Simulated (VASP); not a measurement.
Write the native input for VASP 6.6.1 that does the following.

| Item | Value |
| --- | --- |
| Task | single point |
| Functional | PBE |
| Potentials or basis | VASP PAW PBE potentials, release 64 (Be, Rh_pv) |
| Cutoff | 520 eV |
| k mesh | 6 × 6 × 6 |
| Occupations | gaussian, width 0.1 eV |
| Spin | no spin polarisation |
| Dipole correction | no |
| Further INCAR settings | ALGO = Fast; EDIFF = 1e-06; NBANDS = 18 |

The structure of Be3Rh lies in POSCAR:

```
Be3Rh
1.0
   -2.2347883517      2.2347883517      2.2347883517
    2.2347883517     -2.2347883517      2.2347883517
    2.2347883517      2.2347883517     -2.2347883517
Be Rh
3 1
Direct
    0.0000000000      0.5000000000      0.5000000000
    0.5000000000      0.0000000000      0.5000000000
    0.5000000000      0.5000000000      0.0000000000
    0.0000000000      0.0000000000      0.0000000000
```

The cell was built by a generator and needn't be a form met in nature.


The input as run:

INCAR

```
ALGO = Fast
EDIFF = 1E-6
ENCUT = 520
GGA = PE
ISIF = 2
ISMEAR = 0
LASPH = T
LCHARG = F
LREAL = F
LWAVE = F
NBANDS = 18
NELM = 80
PREC = Accurate
SIGMA = 0.1
```

KPOINTS

```
k-points
0
Gamma
  6 6 6
```

Potentials or basis: VASP PAW PBE potentials, release 64 (Be, Rh_pv).

Command:

```console
$ cat potpaw_PBE.64/Be/POTCAR potpaw_PBE.64/Rh_pv/POTCAR > POTCAR
$ mpirun -np 1 vasp_std > vasp.out
```

Results of the run:

```
Pressure               : 0.1 GPa
Band gap on the k mesh : none (metal or under the smearing width)
```

Run time: 25 s on 1 thread of Intel(R) Xeon(R) Platinum 8488C (Sapphire Rapids), on a shared host, peak memory 0.16 GiB.
